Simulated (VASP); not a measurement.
All values below come from LDA (Ceperley-Alder, Perdew-Zunger) with spin-orbit coupling, VASP's LDA PAW potentials (set 64) (plane waves; VASP 6.6.1).

Input for VASP

### POSCAR
```
HfB2
1
    1.5504478561    -2.6854546847     0.0000000000
    1.5504478561     2.6854546847     0.0000000000
    0.0000000000     0.0000000000     3.4353796636
Hf B
1 2
Direct
  0.0000000000   0.0000000000   0.0000000000
  0.3333330000   0.6666670000   0.5000000000
  0.6666670000   0.3333330000   0.5000000000
```

### INCAR
```
ENCUT=520   ! plane-wave cut-off (eV)
LREAL=F   ! projection in real space or not
PREC=Accurate
LSORBIT=T
LWAVE=F
EDIFF=1E-6
SIGMA=0.05   ! width (eV)
NELM=100   ! most electronic steps
LASPH=T
SYSTEM=HfB2
GGA_COMPAT=F
MAGMOM=9*0
ISMEAR=0   ! Gaussian
LCHARG=F
LMAXMIX=6
ALGO=Normal
```

KPOINTS_OPT:
```
k-points along high-symmetry lines
5
Line-mode
Reciprocal
  0.000000   0.000000   0.000000 ! GAMMA
 -0.000000   0.500000   0.000000 ! M

 -0.000000   0.500000   0.000000 ! M
 -0.333333   0.666667   0.000000 ! K

 -0.333333   0.666667   0.000000 ! K
  0.000000   0.000000   0.000000 ! GAMMA

  0.000000   0.000000   0.000000 ! GAMMA
  0.000000   0.000000   0.500000 ! A

  0.000000   0.000000   0.500000 ! A
 -0.000000   0.500000   0.500000 ! L

 -0.000000   0.500000   0.500000 ! L
 -0.333333   0.666667   0.500000 ! H

 -0.333333   0.666667   0.500000 ! H
  0.000000   0.000000   0.500000 ! A

 -0.000000   0.500000   0.500000 ! L
 -0.000000   0.500000   0.000000 ! M

 -0.333333   0.666667   0.500000 ! H
 -0.333333   0.666667   0.000000 ! K
```

File KPOINTS:
```
Automatic mesh
0
Gamma
10 10 8
0 0 0
```

POTCAR, in this order: Hf_pv B (LDA.64 set). Program: vasp_ncl.

The run wrote:

### OSZICAR
```
       N       E                     dE             d eps       ncg     rms          rms(c)
DAV:   1     0.455037613512E+02    0.45504E+02   -0.82648E+03  3360   0.129E+03
DAV:   2    -0.295596081707E+02   -0.75063E+02   -0.70430E+02  4208   0.300E+02
DAV:   3    -0.321622315191E+02   -0.26026E+01   -0.25641E+01  4488   0.426E+01
DAV:   4    -0.321838425032E+02   -0.21611E-01   -0.21594E-01  4088   0.416E+00
DAV:   5    -0.321840747497E+02   -0.23225E-03   -0.23219E-03  4400   0.358E-01    0.629E+01
DAV:   6    -0.297485317600E+02    0.24355E+01   -0.55751E+00  4032   0.160E+01    0.439E+01
DAV:   7    -0.296737388866E+02    0.74793E-01   -0.14240E+00  4232   0.844E+00    0.221E+01
DAV:   8    -0.296579114390E+02    0.15827E-01   -0.49059E-02  3912   0.171E+00    0.521E+00
DAV:   9    -0.296364864878E+02    0.21425E-01   -0.11837E-01  4048   0.243E+00    0.917E-01
DAV:  10    -0.296357847565E+02    0.70173E-03   -0.10201E-02  3936   0.781E-01    0.307E-01
DAV:  11    -0.296357219496E+02    0.62807E-04   -0.21933E-04  4096   0.133E-01    0.239E-01
DAV:  12    -0.296357041901E+02    0.17760E-04   -0.99177E-05  4072   0.708E-02    0.153E-02
DAV:  13    -0.296357041174E+02    0.72679E-07   -0.34623E-06  4056   0.165E-02
   1 F= -.29635704E+02 E0= -.29635338E+02  d E =-.731533E-03  mag=     0.0000     0.0000    -0.0000
       N       E                     dE             ncg
```

OUTCAR:
```
------------------------ aborting loop because EDIFF is reached ----------------------------------------
  FORCE on cell =-STRESS in cart. coord.  units (eV):
  Direction    XX          YY          ZZ          XY          YZ          ZX
  --------------------------------------------------------------------------------------
  Total        0.0558128      0.0558128     -0.0345634      0.0000000      0.0000000     -0.0000000
  in kB        3.1258256      3.1258261     -1.9357432      0.0000000      0.0000000     -0.0000000
  external PRESSURE =       1.4386362 kB  Pullay stress =       0.0000000 kB
  volume of cell :       28.61
      direct lattice vectors                 reciprocal lattice vectors
     1.550447856 -2.685454685  0.000000000     0.322487466 -0.186188210  0.000000000
     1.550447856  2.685454685  0.000000000     0.322487466  0.186188210  0.000000000
     0.000000000  0.000000000  3.435379664     0.000000000  0.000000000  0.291088642
 POSITION                                       TOTAL-FORCE (eV/Angst)
 -----------------------------------------------------------------------------------
      0.00000      0.00000      0.00000        -0.000000     -0.000000     -0.000000
      1.55045      0.89515      1.71769         0.000000      0.000000     -0.000000
      1.55045     -0.89515      1.71769         0.000000     -0.000000      0.000000
 -----------------------------------------------------------------------------------
    total drift:                               -0.000000     -0.000000      0.000000
  FREE ENERGIE OF THE ION-ELECTRON SYSTEM (eV)
  ---------------------------------------------------
  free  energy   TOTEN  =       -29.6357041174 eV

  energy  without entropy=      -29.6349725846  energy(sigma->0) =      -29.63533835

 Ion:    1  E_soc:     -1.3581002

 Ion:    2  E_soc:     -0.0000606

 Ion:    3  E_soc:     -0.0000606
```
(Selected blocks of OUTCAR.)

**OUTCAR**
```
 val. band max:        7.7801966034   @ k =   0.2000   0.2000   0.1250

 cond. band min:       8.0589037163   @ k =   0.1000   0.0000   0.5000


 Fermi energy:         7.7974142817

 k-point     1 :       0.0000    0.0000    0.0000
  band No.  band energies     occupation
      1     -26.8250      1.00000
      2     -26.8250      1.00000
      3     -20.0512      1.00000
      4     -20.0512      1.00000
      5     -19.6207      1.00000
      6     -19.6207      1.00000
      7      -5.8080      1.00000
      8      -5.8080      1.00000
      9       4.8554      1.00000
     10       4.8554      1.00000
     11       4.9420      1.00000
     12       4.9420      1.00000
     13       5.0462      1.00000
     14       5.0462      1.00000
     15       5.3118      1.00000
     16       5.3118      1.00000
     17      11.9442      0.00000
     18      11.9443      0.00000
     19      12.1175      0.00000
     20      12.1175      0.00000
     21      12.6857      0.00000
     22      12.6857      0.00000
     23      12.9387      0.00000
     24      13.0673      0.00000

 k-point     2 :       0.1000    0.0000    0.0000
  band No.  band energies     occupation
      1     -26.8435      1.00000
      2     -26.8435      1.00000
      3     -20.0649      1.00000
      4     -20.0649      1.00000
      5     -19.6887      1.00000
      6     -19.6887      1.00000
      7      -5.5817      1.00000
      8      -5.5817      1.00000
      9       4.4143      1.00000
     10       4.4143      1.00000
     11       4.9862      1.00000
     12       4.9862      1.00000
     13       5.0669      1.00000
     14       5.0669      1.00000
     15       5.1241      1.00000
     16       5.1241      1.00000
     17      11.3447      0.00000
     18      11.3447      0.00000
     19      11.8732      0.00000
     20      11.8732      0.00000
     21      12.0101      0.00000
     22      12.0101      0.00000
     23      12.4073      0.00000
     24      12.4073      0.00000
...
```

The compound is HfB2 in the AlB2 type structure. It is a metal: the "val. band max" and "cond. band min" in OUTCAR only sort the levels on the k-mesh into mostly filled and mostly empty ones, and their difference is no band gap. It was relaxed first.
